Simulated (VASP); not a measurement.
Level of theory: PBE GGA, VASP's PBE PAW potentials (set 64) (plane waves; VASP 6.6.1).

Input for VASP

**KPOINTS**
```
Automatic mesh
0
Gamma
1 1 1
0 0 0
```

**POSCAR**
```
In31P31
1.0
 11.9995217336   0.0000000000   0.0000000000
  0.0000000000  11.9995217336   0.0000000000
  0.0000000000   0.0000000000  11.9995217336
In P
31 31
Cartesian
  5.9997608668   0.0000000000   0.0000000000
  8.9996413002   2.9998804334   0.0000000000
  8.9996413002   0.0000000000   2.9998804334
  0.0000000000   0.0000000000   0.0000000000
  2.9998804334   2.9998804334   0.0000000000
  5.9997608668   5.9997608668   0.0000000000
  8.9996413002   8.9996413002   0.0000000000
  2.9998804334   0.0000000000   2.9998804334
  5.9997608668   2.9998804334   2.9998804334
  8.9996413002   5.9997608668   2.9998804334
  5.9997608668   0.0000000000   5.9997608668
  8.9996413002   2.9998804334   5.9997608668
  8.9996413002   0.0000000000   8.9996413002
  0.0000000000   5.9997608668   0.0000000000
  2.9998804334   8.9996413002   0.0000000000
  0.0000000000   2.9998804334   2.9998804334
  2.9998804334   5.9997608668   2.9998804334
  5.9997608668   8.9996413002   2.9998804334
  0.0000000000   0.0000000000   5.9997608668
  2.9998804334   2.9998804334   5.9997608668
  8.9996413002   8.9996413002   5.9997608668
  2.9998804334   0.0000000000   8.9996413002
  5.9997608668   2.9998804334   8.9996413002
  8.9996413002   5.9997608668   8.9996413002
  0.0000000000   8.9996413002   2.9998804334
  0.0000000000   5.9997608668   5.9997608668
  2.9998804334   8.9996413002   5.9997608668
  0.0000000000   2.9998804334   8.9996413002
  2.9998804334   5.9997608668   8.9996413002
  5.9997608668   8.9996413002   8.9996413002
  0.0000000000   8.9996413002   8.9996413002
  7.4997010835   1.4999402167   1.4999402167
 10.4995815169   4.4998206501   1.4999402167
 10.4995815169   1.4999402167   4.4998206501
  1.4999402167   1.4999402167   1.4999402167
  4.4998206501   4.4998206501   1.4999402167
  7.4997010835   7.4997010835   1.4999402167
 10.4995815169  10.4995815169   1.4999402167
  4.4998206501   1.4999402167   4.4998206501
 10.4995815169   7.4997010835   4.4998206501
  7.4997010835   1.4999402167   7.4997010835
 10.4995815169   4.4998206501   7.4997010835
 10.4995815169   1.4999402167  10.4995815169
  1.4999402167   7.4997010835   1.4999402167
  4.4998206501  10.4995815169   1.4999402167
  1.4999402167   4.4998206501   4.4998206501
  4.4908570074   7.5166204091   4.4526745292
  7.4997010835  10.4995815169   4.4998206501
  1.4999402167   1.4999402167   7.4997010835
  4.4856252159   4.5145680623   7.4722101792
  7.4846296842   7.5206042504   7.5357596463
 10.4995815169  10.4995815169   7.4997010835
  4.4998206501   1.4999402167  10.4995815169
  7.4997010835   4.4998206501  10.4995815169
 10.4995815169   7.4997010835  10.4995815169
  1.4999402167  10.4995815169   4.4998206501
  1.4999402167   7.4997010835   7.4997010835
  4.4998206501  10.4995815169   7.4997010835
  1.4999402167   4.4998206501  10.4995815169
  4.4998206501   7.4997010835  10.4995815169
  7.4997010835  10.4995815169  10.4995815169
  1.4999402167  10.4995815169  10.4995815169
```

### INCAR
```
SYSTEM = In31P31
PREC = Normal; ENCUT = 400; LREAL = Auto
LASPH = .TRUE.; ISYM = 0; NELECT = 250.0
EDIFF = 1E-5; NELM = 100; NELMIN = 4
ALGO = Fast; LMAXMIX = 4
ISMEAR = 0; SIGMA = 0.05
GGA = PE
ISPIN = 2; MAGMOM = 62*0.0323; NUPDOWN = 2
IBRION = 2; NSW = 60; ISIF = 2
EDIFFG = -0.03
LWAVE = .FALSE.; LCHARG = .FALSE.; LORBIT = 10
```

POTCAR, in this order: In P (PBE.64 set). Program: vasp_gam.

The cell is charged, with a uniform compensating background. NUPDOWN holds the total moment at 2 μB. This spin state is forced: filled spin-up levels end above empty spin-down ones, so the energy isn't that of the ground state. The supercell is sampled at Γ alone, which is coarse: total energies, pressure and levels can be off, energies of defects by several tenths of an eV.

**Question.** Predict the energy per atom (σ→0).

**Answer.** 
```json
{
  "energy per atom (σ→0)": "-3.950 eV/atom"
}
```

### OSZICAR
```
...
  16 F= -.24491594E+03 E0= -.24490222E+03  d E =-.180945E-02  mag=     2.0000
       N       E                     dE             d eps       ncg     rms          rms(c)
DAV:   1    -0.244916401542E+03   -0.45919E-03   -0.57060E-02   632   0.420E-01    0.133E-01
RMM:   2    -0.244916710282E+03   -0.30874E-03   -0.38015E-03   632   0.131E-01    0.322E-02
RMM:   3    -0.244916789422E+03   -0.79141E-04   -0.85799E-04   681   0.624E-02    0.337E-02
RMM:   4    -0.244916789289E+03    0.13287E-06   -0.10736E-04   622   0.254E-02    0.257E-02
RMM:   5    -0.244916783321E+03    0.59683E-05   -0.53752E-05   552   0.146E-02
  17 F= -.24491678E+03 E0= -.24490301E+03  d E =-.840884E-03  mag=     2.0000
```

The cell is a supercell with a defect, built from InP (zinc blende): vac_In-vac_P, charge -2.
